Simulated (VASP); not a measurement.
# GaF (F-43m) in VASP: settings compared, part 2 of 2

VASP 6.6.1.

### Step 3. Relaxation of cell and atoms, rev-vdW-DF2

INCAR reads:

```
PREC = Accurate
ENCUT = 600
EDIFF = 1E-6
ISMEAR = -1
SIGMA = 0.05
LREAL = F
LASPH = T
NELM = 100
ALGO = Fast
ISIF = 3
LWAVE = F
LCHARG = F
GGA = MK
LUSE_VDW = T
AGGAC = 0.0
PARAM1 = 0.1234
PARAM2 = 0.711357
ZAB_VDW = -1.8867
IBRION = 2
NSW = 40
EDIFFG = -0.01
```

KPOINTS reads:

```
regular mesh
0
Gamma
  9 9 9
```

POSCAR reads:

```
GaF
1.0
    0.0000000000      2.5769602800      2.5769602800
    2.5769602800      0.0000000000      2.5769602800
    2.5769602800      2.5769602800      0.0000000000
Ga F
1 1
Direct
    0.2500000000      0.2500000000      0.2500000000
    0.0000000000      0.0000000000      0.0000000000
```

Potentials or basis: VASP PAW PBE potentials, release 64 (Ga_d, F).

Run with:

```sh
$ cat potpaw_PBE.64/Ga_d/POTCAR potpaw_PBE.64/F/POTCAR > POTCAR
$ mpirun -np 1 vasp_std > vasp.out
```

OUTCAR:

```text
PREC = Accurate
   ENCUT = 600
   EDIFF = 1E-6
   ISMEAR = -1
   LREAL = F
   LASPH = T
   NELM = 100
   ISIF = 3
   GGA = MK
   IBRION = 2
   NSW = 40
   EDIFFG = -0.01

 ion  position               nearest neighbor table
   1  0.250  0.250  0.250-   2 2.23   2 2.23   2 2.23   2 2.23
   2  0.000  0.000  0.000-   1 2.23   1 2.23   1 2.23   1 2.23

  LATTYP: Found a face centered cubic cell.
 ALAT       =     5.1539205600

  Lattice vectors:

 A1 = (   0.0000000000,   2.5769602800,   2.5769602800)
 A2 = (   2.5769602800,   0.0000000000,   2.5769602800)
 A3 = (   2.5769602800,   2.5769602800,   0.0000000000)

Analysis of symmetry for initial positions (statically):
=====================================================================
 Subroutine PRICEL returns:
 Original cell was already a primitive cell.

 Routine SETGRP: Setting up the symmetry group for a
 face centered cubic supercell.

 Subroutine GETGRP returns: Found 24 space group operations
 (whereof 24 operations were pure point group operations)
 out of a pool of 48 trial point group operations.

The static configuration has the point symmetry T_d .

[... 275 lines left out ...]
Total vdW correction in eV:      4.3311418

[... ionic steps 4 to 11 ...]

--------------------------------------- Ionic step       12  -------------------------------------------

 number of electron      20.0000021 magnetization

------------------------ aborting loop because EDIFF is reached ----------------------------------------
[... 71 lines left out ...]
--------------------------------------- Ionic step       14  -------------------------------------------

 number of electron      20.0000021 magnetization

 Free energy of the ion-electron system (eV)
  ---------------------------------------------------
  ext. energy  EPLUGINS =         0.00000000
  ---------------------------------------------------
  free energy    TOTEN  =        -2.88846737 eV

  energy without entropy =       -2.88846737  energy(sigma->0) =       -2.88846737

 E-fermi :   1.1658     XC(G=0):  -8.3398

 val. band max:        0.0786292890   @ k =  -0.4444   0.4444   0.0000
 cond. band min:       2.3747235582   @ k =   0.4444   0.4444   0.0000
 fundamental gap:      2.2960942692
 Fermi energy:         1.1657599792

 k-point     1 :       0.0000    0.0000    0.0000
  band No.  band energies     occupation
      1     -21.8097      2.00000
      2     -13.4378      2.00000
      3     -13.4378      2.00000
      4     -13.4378      2.00000
      5     -13.4109      2.00000
      6     -13.4109      2.00000
      7      -3.9935      2.00000
      8      -3.3752      2.00000
      9      -3.3752      2.00000
     10      -3.3752      2.00000
     11       6.6484      0.00000
     12       6.6484      0.00000
     13       6.6484      0.00000
     14      10.1811      0.00000
[... 377 lines left out ...]
      1     -21.7449      2.00000
      2     -13.4272      2.00000
      3     -13.4047      2.00000
      4     -13.4047      2.00000
      5     -13.4012      2.00000
      6     -13.3946      2.00000
      7      -5.2274      2.00000
      8      -3.7973      2.00000
      9      -3.7973      2.00000
     10      -0.0581      2.00000
     11       2.3747      0.00000
     12       6.2359      0.00000
     13       6.2359      0.00000
     14       7.6692      0.00000

 [... further k-points ...]
[... 5 lines left out ...]
  --------------------------------------------------------------------------------------
  -------------------------------------------------------------------------------------
  Total        0.0150110      0.0150110      0.0150110      0.0000000      0.0000000      0.0000000
  in kB        0.5421879      0.5421879      0.5421879      0.0000000      0.0000000      0.0000000
  external PRESSURE =       0.5421879 kB  Pullay stress =       0.0000000 kB
[... 21 lines left out ...]
  energy  without entropy=       -2.8884673652  energy(sigma->0) =       -2.88846737

Total vdW correction in eV:      4.3028777

 reached required accuracy - stopping structural energy minimisation
```

OSZICAR:

```text
N       E                     dE             d eps       ncg     rms          rms(c)
DAV:   1     0.138401062808E+03    0.13840E+03   -0.10889E+04   980   0.251E+03
DAV:   2     0.758800812311E+01   -0.13081E+03   -0.12501E+03  1144   0.426E+02
DAV:   3    -0.323741767799E+01   -0.10825E+02   -0.10735E+02  1052   0.103E+02
[... 98 lines left out ...]
RMM:   3    -0.288846236389E+01    0.27751E-06   -0.64914E-07   497   0.107E-02
  13 F= -.28884624E+01 E0= -.28884624E+01  d E =-.480151E-05
       N       E                     dE             d eps       ncg     rms          rms(c)
DAV:   1    -0.288847528620E+01   -0.12645E-04   -0.11685E-04  1310   0.155E-01    0.203E-02
RMM:   2    -0.288846826645E+01    0.70198E-05   -0.22747E-05  1120   0.516E-02    0.636E-03
RMM:   3    -0.288846736523E+01    0.90122E-06   -0.15680E-06   586   0.171E-02
  14 F= -.28884674E+01 E0= -.28884674E+01  d E =-.980285E-05
```

Run time: 9.1 min. Hardware: 1 thread of Intel Xeon Platinum 8259CL at 2.50GHz (Skylake/Cascade Lake), shared host; peak memory 0.36 GiB.

What came out:

```yaml
Free_energy: -2.8885 eV
Relaxed_volume: 22.18 Å³/atom
Relaxed_cell: a = 3.973 Å, b = 3.973 Å, c = 3.973 Å, α = 60.00°, β = 60.00°, γ = 60.00°
Space_group_after_relaxing_to_0.05_Å: F-43m (No. 216)
Energy_gained_by_relaxing: 170.8 meV/atom
Ionic_steps: 14
Pressure_after_relaxing: 0.1 GPa
Band_gap_on_the_k_mesh: 2.30 eV, indirect (least direct gap 2.31 eV)
```

The path:
```tsv
step	energy change (eV)	largest force (eV/Å)	pressure (GPa)	volume (Å³)
1	0.0000	0.0000	13.16	34.23
2	-0.3223	0.0000	2.32	41.67
3	-0.3339	0.0000	-1.29	46.41
4	-0.3416	0.0000	-0.13	44.56
5	-0.3415	0.0000	0.14	44.33
6	-0.3415	0.0000	0.12	44.34
7	-0.3415	0.0000	0.07	44.34
8	-0.3415	0.0000	0.09	44.34
9	-0.3415	0.0000	0.11	44.34
10	-0.3415	0.0000	0.10	44.34
11	-0.3415	0.0000	0.11	44.34
12	-0.3415	0.0000	0.11	44.35
13	-0.3415	0.0000	0.08	44.35
14	-0.3415	0.0000	0.05	44.36
```

Final structure:
```yaml
crystal:
  lattice:
    - [0.00000, 2.80961, 2.80961]
    - [2.80961, 0.00000, 2.80961]
    - [2.80961, 2.80961, 0.00000]
  atoms:
    - { symbol: Ga, position: [0.25000, 0.25000, 0.25000] }
    - { symbol: F, position: [0.00000, 0.00000, 0.00000] }
```

Caveat: the volume moved by over 15 % at a fixed basis, so the end points are rough; the PAW data sets were made with another functional, which shifts forces and pressure a little; an odd mesh through Γ misses points on the zone boundary, where band edges often lie.

### Step 4. Relaxation of cell and atoms, BEEF-vdW

INCAR reads:

```
SYSTEM = GaF
PREC     = Accurate       ! precision mode
ENCUT    = 600            ! plane-wave cutoff, eV
EDIFF    = 1E-6           ! SCF threshold, eV
ISMEAR   = -1             ! smearing method
SIGMA    = 0.05           ! smearing width, eV
LREAL    = .FALSE.        ! projectors in reciprocal space
LASPH    = .TRUE.         ! aspherical terms in the spheres
NELM     = 100            ! most SCF steps
ALGO     = Fast           ! electronic algorithm
ISIF     = 3              ! what is computed and relaxed
LWAVE    = .FALSE.        ! write WAVECAR
LCHARG   = .FALSE.        ! write CHGCAR
GGA      = BF             ! functional
LUSE_VDW = .TRUE.       
ZAB_VDW  = -1.8867      
IBRION   = 2              ! ionic algorithm
NSW      = 60             ! ionic steps
EDIFFG   = -0.01          ! ionic threshold
```

KPOINTS reads:

```
regular mesh
0
G
  9 9 9
  0 0 0
```

POSCAR is that of step 3.

Run with:

```sh
$ cat potpaw_PBE.64/Ga_d/POTCAR potpaw_PBE.64/F/POTCAR > POTCAR
$ mpirun -np 1 vasp_std > vasp.out
```

It took 5 min on 1 thread of Intel Xeon Platinum 8259CL at 2.50GHz (Skylake/Cascade Lake), shared host; peak memory 0.36 GiB.

The run converged. Its results:

| Item | Value |
| --- | --- |
| Free energy | -2.6613 eV |
| Relaxed volume | 24.14 Å³/atom |
| Relaxed cell | a = 4.087 Å, b = 4.087 Å, c = 4.087 Å, α = 60.00°, β = 60.00°, γ = 60.00° |
| Space group after relaxing (to 0.05 Å) | F-43m (No. 216) |
| Energy gained by relaxing | 277.9 meV/atom |
| Ionic steps | 4 |
| Pressure after relaxing | 0.1 GPa |
| Band gap on the k mesh | 2.82 eV, indirect (least direct gap 2.86 eV) |

Step by step:
```csv
step,energy change (eV),largest force (eV/Å),pressure (GPa),volume (Å³)
1,0.0000,0.0000,16.65,34.23
2,-0.5156,0.0000,3.08,43.81
3,-0.5533,0.0000,0.74,47.11
4,-0.5558,0.0000,0.05,48.28
```

Final structure:
```xyz
2
Lattice="0.0000 2.8902 2.8902 2.8902 0.0000 2.8902 2.8902 2.8902 0.0000" Properties=species:S:1:pos:R:3 pbc="T T T"
Ga    1.4451    1.4451    1.4451
F     5.7803    2.8902    2.8902
```

Levels at points of the mesh, in eV from the valence-band top:
```tsv
k point	band 7	band 8	band 9	band 10	band 11	band 12	band 13	band 14
(0.00, 0.00, 0.00)	-3.64	-2.84	-2.84	-2.84	6.57	6.57	6.57	10.16
```

Caveat: the volume moved by over 15 % at a fixed basis, so the end points are rough; the PAW data sets were made with another functional, which shifts forces and pressure a little; an odd mesh through Γ misses points on the zone boundary, where band edges often lie.

### Step 5. Relaxation of cell and atoms, vdW-DF-cx

INCAR reads:

```
  AGGAC = 0.0
  ALGO = Normal
  EDIFF = 1E-6
  EDIFFG = -0.01
  ENCUT = 600
  GGA = CX
  IBRION = 2
  ISIF = 3
  ISMEAR = -1
  LASPH = T
  LCHARG = F
  LREAL = F
  LUSE_VDW = T
  LWAVE = F
  NELM = 80
  NSW = 60
  PREC = Accurate
  SIGMA = 0.05
```

KPOINTS reads:

```
k-points
0
Gamma
  9 9 9
```

POSCAR is that of step 4.

Run with:

```sh
$ cat potpaw_PBE.64/Ga_d/POTCAR potpaw_PBE.64/F/POTCAR > POTCAR
$ mpirun -np 1 vasp_std > vasp.out
```

Run time: 7.9 min. Hardware: 1 thread of Intel Xeon Platinum 8259CL at 2.50GHz (Skylake/Cascade Lake), shared host; peak memory 0.36 GiB.

The run converged. Its results:

* Free energy: -2.1290 eV
* Relaxed volume: 21.76 Å³/atom
* Relaxed cell: a = 3.948 Å, b = 3.948 Å, c = 3.948 Å, α = 60.00°, β = 60.00°, γ = 60.00°
* Space group after relaxing (to 0.05 Å): F-43m (No. 216)
* Energy gained by relaxing: 142.0 meV/atom
* Ionic steps: 13
* Pressure after relaxing: 0.1 GPa
* Band gap on the k mesh: 2.21 eV, indirect (least direct gap 2.22 eV)

Step by step:
| step | energy change (eV) | largest force (eV/Å) | pressure (GPa) | volume (Å³) |
| --- | --- | --- | --- | --- |
| 1 | 0.0000 | 0.0000 | 11.81 | 34.23 |
| 2 | -0.2652 | 0.0000 | 2.26 | 40.86 |
| 3 | -0.2805 | 0.0000 | -0.89 | 44.96 |
| 4 | -0.2841 | 0.0000 | -0.10 | 43.69 |
| 5 | -0.2840 | 0.0000 | 0.16 | 43.49 |
| 6 | -0.2840 | 0.0000 | 0.13 | 43.49 |
| 7 | -0.2841 | 0.0000 | 0.07 | 43.50 |
| 8 | -0.2841 | 0.0000 | 0.10 | 43.50 |
| 9 | -0.2841 | 0.0000 | 0.11 | 43.50 |
| 10 | -0.2841 | 0.0000 | 0.12 | 43.50 |
| 11 | -0.2841 | 0.0000 | 0.12 | 43.50 |
| 12 | -0.2841 | 0.0000 | 0.08 | 43.51 |
| 13 | -0.2841 | 0.0000 | 0.07 | 43.52 |

Final structure:
```
CELL_PARAMETERS angstrom
0.00000 2.79173 2.79173
2.79173 0.00000 2.79173
2.79173 2.79173 0.00000
ATOMIC_POSITIONS crystal
Ga 0.25000 0.25000 0.25000
F 0.00000 0.00000 0.00000
```

Levels at points of the mesh, in eV from the valence-band top:
```csv
k point,band 6,band 7,band 8,band 9,band 10,band 11,band 12,band 13,band 14
"(0.00, 0.00, 0.00)",-13.54,-4.15,-3.60,-3.60,-3.60,6.56,6.56,6.56,10.30
```

Caveat: the volume moved by over 15 % at a fixed basis, so the end points are rough; the PAW data sets were made with another functional, which shifts forces and pressure a little; an odd mesh through Γ misses points on the zone boundary, where band edges often lie.

### Step 6. Relaxation of cell and atoms, optB88-vdW

INCAR reads:

```
SYSTEM = GaF
AGGAC    = 0.0          
ALGO     = Fast           ! electronic algorithm
EDIFF    = 1E-6           ! SCF threshold, eV
EDIFFG   = -0.01          ! ionic threshold
ENCUT    = 600            ! plane-wave cutoff, eV
GGA      = BO             ! functional
IBRION   = 2              ! ionic algorithm
ISIF     = 3              ! what is computed and relaxed
ISMEAR   = -1             ! smearing method
LASPH    = .True.         ! aspherical terms in the spheres
LCHARG   = .False.        ! write CHGCAR
LREAL    = .False.        ! projectors in reciprocal space
LUSE_VDW = .True.       
LWAVE    = .False.        ! write WAVECAR
NELM     = 100            ! most SCF steps
NSW      = 60             ! ionic steps
PARAM1   = 0.1833333333 
PARAM2   = 0.22         
PREC     = Accurate       ! precision mode
SIGMA    = 0.05           ! smearing width, eV
```

KPOINTS reads:

```
k-points
0
Gamma
  9 9 9
  0 0 0
```

POSCAR is that of step 5.

Potentials or basis: VASP PAW PBE potentials, release 64 (Ga_d, F).

Run with:

```sh
$ cat potpaw_PBE.64/Ga_d/POTCAR potpaw_PBE.64/F/POTCAR > POTCAR
$ mpirun -np 1 vasp_std > vasp.out
```

OUTCAR:

```text
SYSTEM = GaF
   EDIFF = 1E-6
   EDIFFG = -0.01
   ENCUT = 600
   GGA = BO
   IBRION = 2
   ISIF = 3
   ISMEAR = -1
   LASPH = .True.
   LREAL = .False.
   NELM = 100
   NSW = 60
   PREC = Accurate

 ion  position               nearest neighbor table
   1  0.250  0.250  0.250-   2 2.23   2 2.23   2 2.23   2 2.23
   2  0.000  0.000  0.000-   1 2.23   1 2.23   1 2.23   1 2.23

  LATTYP: Found a face centered cubic cell.
 ALAT       =     5.1539205600

  Lattice vectors:

 A1 = (   0.0000000000,   2.5769602800,   2.5769602800)
 A2 = (   2.5769602800,   0.0000000000,   2.5769602800)
 A3 = (   2.5769602800,   2.5769602800,   0.0000000000)

Analysis of symmetry for initial positions (statically):
=====================================================================
[... 302 lines left out ...]
 E-fermi :   1.0893     XC(G=0):  -8.3734

 val. band max:       -0.0606391254   @ k =  -0.4444   0.4444   0.0000
 cond. band min:       2.2993453304   @ k =   0.4444   0.4444   0.0000
 fundamental gap:      2.3599844559
 Fermi energy:         1.0892800749

 k-point     1 :       0.0000    0.0000    0.0000
  band No.  band energies     occupation
      1     -21.9216      2.00000
      2     -13.5868      2.00000
      3     -13.5868      2.00000
      4     -13.5868      2.00000
      5     -13.5606      2.00000
      6     -13.5606      2.00000
      7      -4.0952      2.00000
      8      -3.4737      2.00000
      9      -3.4737      2.00000
     10      -3.4737      2.00000
     11       6.5328      0.00000
     12       6.5328      0.00000
     13       6.5328      0.00000
     14      10.1260      0.00000
[... 377 lines left out ...]
      1     -21.8578      2.00000
      2     -13.5764      2.00000
      3     -13.5544      2.00000
      4     -13.5544      2.00000
      5     -13.5511      2.00000
      6     -13.5446      2.00000
      7      -5.3208      2.00000
      8      -3.8910      2.00000
      9      -3.8910      2.00000
     10      -0.1935      2.00000
     11       2.2993      0.00000
     12       6.1228      0.00000
     13       6.1228      0.00000
     14       7.6429      0.00000

 [... further k-points ...]
[... 5 lines left out ...]
  --------------------------------------------------------------------------------------
  -------------------------------------------------------------------------------------
  Total       -0.0107944     -0.0107944     -0.0107944     -0.0000000     -0.0000000      0.0000000
  in kB       -0.3890215     -0.3890215     -0.3890215     -0.0000000     -0.0000000      0.0000000
  external PRESSURE =      -0.3890215 kB  Pullay stress =       0.0000000 kB
[... 21 lines left out ...]
  energy  without entropy=       -2.2703340701  energy(sigma->0) =       -2.27033407

Total vdW correction in eV:      4.7792268

 reached required accuracy - stopping structural energy minimisation
```

OSZICAR:

```text
N       E                     dE             d eps       ncg     rms          rms(c)
DAV:   1     0.140034908221E+03    0.14003E+03   -0.10906E+04   980   0.252E+03
DAV:   2     0.820205273168E+01   -0.13183E+03   -0.12599E+03  1144   0.428E+02
DAV:   3    -0.271990603269E+01   -0.10922E+02   -0.10835E+02  1058   0.104E+02
DAV:   4    -0.287368259096E+01   -0.15378E+00   -0.15374E+00  1166   0.140E+01
[... 44 lines left out ...]
RMM:   5    -0.227035285232E+01    0.33740E-03   -0.12228E-03  1194   0.376E-01    0.354E-02
RMM:   6    -0.227033400329E+01    0.18849E-04   -0.11849E-04  1166   0.150E-01    0.183E-02
RMM:   7    -0.227033371576E+01    0.28752E-06   -0.24096E-05  1181   0.601E-02    0.752E-03
RMM:   8    -0.227033451771E+01   -0.80195E-06   -0.12088E-05   920   0.356E-02    0.548E-03
RMM:   9    -0.227033407014E+01    0.44757E-06   -0.13399E-06   663   0.139E-02
   4 F= -.22703341E+01 E0= -.22703341E+01  d E =-.349930E+00
```

CONTCAR:

```text
GaF
   1.00000000000000
     0.0000000000000000    2.8117009640890509    2.8117009640890509
     2.8117009640890509    0.0000000000000000    2.8117009640890509
     2.8117009640890509    2.8117009640890509    0.0000000000000000
  Ga              F
     1     1
Direct
     0.2500000000000000    0.2500000000000000    0.2500000000000000
     0.0000000000000000    0.0000000000000000    0.0000000000000000

  0.00000000E+00  0.00000000E+00  0.00000000E+00
  0.00000000E+00  0.00000000E+00  0.00000000E+00
```

Wall time 4.4 min (1 thread of Intel Xeon Platinum 8259CL at 2.50GHz (Skylake/Cascade Lake), shared host); peak memory 0.36 GiB.

What came out:

- Free energy: -2.2703 eV
- Relaxed volume: 22.23 Å³/atom
- Relaxed cell: a = 3.976 Å, b = 3.976 Å, c = 3.976 Å, α = 60.00°, β = 60.00°, γ = 60.00°
- Space group after relaxing (to 0.05 Å): F-43m (No. 216)
- Energy gained by relaxing: 175.0 meV/atom
- Ionic steps: 4
- Pressure after relaxing: 0.0 GPa
- Band gap on the k mesh: 2.36 eV, indirect (least direct gap 2.38 eV)

The path:
```tsv
step	energy change (eV)	largest force (eV/Å)	pressure (GPa)	volume (Å³)
1	0.0000	0.0000	13.54	34.23
2	-0.3340	0.0000	2.05	41.90
3	-0.3486	0.0000	-0.55	45.21
4	-0.3499	0.0000	-0.04	44.46
```

Final structure:
```
CELL_PARAMETERS angstrom
0.00000 2.81170 2.81170
2.81170 0.00000 2.81170
2.81170 2.81170 0.00000
ATOMIC_POSITIONS crystal
Ga 0.25000 0.25000 0.25000
F 0.00000 0.00000 0.00000
```

Levels at points of the mesh, in eV from the valence-band top:
```csv
k point,band 7,band 8,band 9,band 10,band 11,band 12,band 13,band 14
"(0.00, 0.00, 0.00)",-4.03,-3.41,-3.41,-3.41,6.59,6.59,6.59,10.19
```

Caveat: the volume moved by over 15 % at a fixed basis, so the end points are rough; the PAW data sets were made with another functional, which shifts forces and pressure a little; an odd mesh through Γ misses points on the zone boundary, where band edges often lie.

### Step 7. Overview

| level | gap on the mesh (eV) | pressure (GPa) | relaxed volume (Å³/atom) |
| --- | --- | --- | --- |
| vdW-DF | 2.72 | 0.0 | 24.04 |
| rev-vdW-DF2 | 2.30 | 0.1 | 22.18 |
| BEEF-vdW | 2.82 | 0.1 | 24.14 |
| vdW-DF-cx | 2.21 | 0.1 | 21.76 |
| optB88-vdW | 2.36 | 0.0 | 22.23 |

Alike in all rows: task relaxation of cell and atoms; potentials or basis VASP PAW PBE potentials, release 64 (Ga_d, F); no spin polarisation; cell relaxed; k mesh 9 × 9 × 9; cutoff (eV) 600; smearing fermi-dirac 0.05 eV.

Caveats: the volume moved by over 15 % at a fixed basis, so the end points are rough; the PAW data sets were made with another functional, which shifts forces and pressure a little; an odd mesh through Γ misses points on the zone boundary, where band edges often lie.

Total energies depend on the potentials used, so only differences within one code and one set of settings carry meaning.
